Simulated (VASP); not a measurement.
Given:

```xyz
4
Lattice="1.4967 0.8641 5.2252 -1.4967 0.8641 5.2252 0.0000 -1.7282 5.2252" Properties=species:S:1:pos:R:3 pbc="T T T"
Na     0.0000     0.0000     7.8379
Cu     0.0000    -1.7282     5.2252
O      0.0000     0.0000    11.4922
O      0.0000     0.0000     4.1835
```

All values below come from PBEsol GGA, VASP's PBE PAW potentials (set 64) (plane waves; VASP 6.6.1). Run with 520 eV cut-off, Gaussian smearing of 0.050 eV, potentials Na_pv Cu O.

The run has a spin-polarised start. Other spin orders were not tried in this run.

**Question.** Give the spin-up energies of bands 6 to 17 at the high-symmetry points, in eV from the valence-band maximum.

**Answer.** 
```
band      Γ      T     H2      L     S0      F
----  -----  -----  -----  -----  -----  -----
6     -6.09  -5.51  -5.55  -6.28  -5.58  -6.49
7     -5.42  -5.41  -5.54  -5.13  -5.44  -5.13
8     -5.42  -5.41  -5.18  -4.95  -5.24  -5.03
9     -3.31  -3.31  -4.49  -4.74  -4.41  -4.61
10    -3.31  -3.31  -4.33  -3.23  -4.40  -3.27
11    -2.35  -3.06  -3.47  -3.03  -3.50  -3.03
12    -1.82  -2.14  -3.08  -3.00  -3.08  -3.00
13    -1.74  -1.81  -2.35  -3.00  -2.31  -2.69
14    -1.74  -1.81  -2.24  -2.53  -2.28  -2.58
15    -0.06   0.00  -0.73  -0.72  -0.73  -0.50
16    -0.06   0.00  -0.65  -0.15  -0.67  -0.14
17     3.58   5.69   9.16   8.58   9.27   7.47
```

**Question.** Give the spin-down energies of bands 6 to 17 at the high-symmetry points, in eV from the valence-band maximum.

**Answer.** 
```
band      Γ      T     H2      L     S0      F
----  -----  -----  -----  -----  -----  -----
6     -5.57  -4.95  -4.92  -5.75  -4.95  -5.97
7     -4.33  -4.31  -4.90  -4.34  -4.75  -4.44
8     -4.33  -4.31  -4.52  -3.98  -4.64  -3.98
9     -2.58  -2.58  -3.42  -3.84  -3.37  -3.66
10    -2.58  -2.58  -3.31  -2.34  -3.33  -2.38
11    -1.68  -2.33  -2.73  -2.29  -2.77  -2.29
12    -0.95  -1.46  -2.42  -2.27  -2.43  -2.25
13    -0.84  -0.92  -1.65  -2.25  -1.60  -1.91
14    -0.84  -0.92  -1.53  -1.85  -1.57  -1.91
15     1.20   1.26   0.54   0.50   0.54   0.75
16     1.20   1.26   0.61   1.10   0.60   1.12
17     3.89   6.17   9.44   8.96   9.56   7.64
```

The gap is indirect, 0.20 eV, from the valence maximum at T to the conduction minimum at L-Γ at 0.45.

The structure comes from a computed database's NaCuO2 entry (R-3m), with octahedral copper and a ferromagnetic moment of 2.00 μB per cell. The known NaCuO2 is monoclinic, with square-planar, non-magnetic Cu(III), so these bands and this gap are not those of the real compound. It was relaxed first.
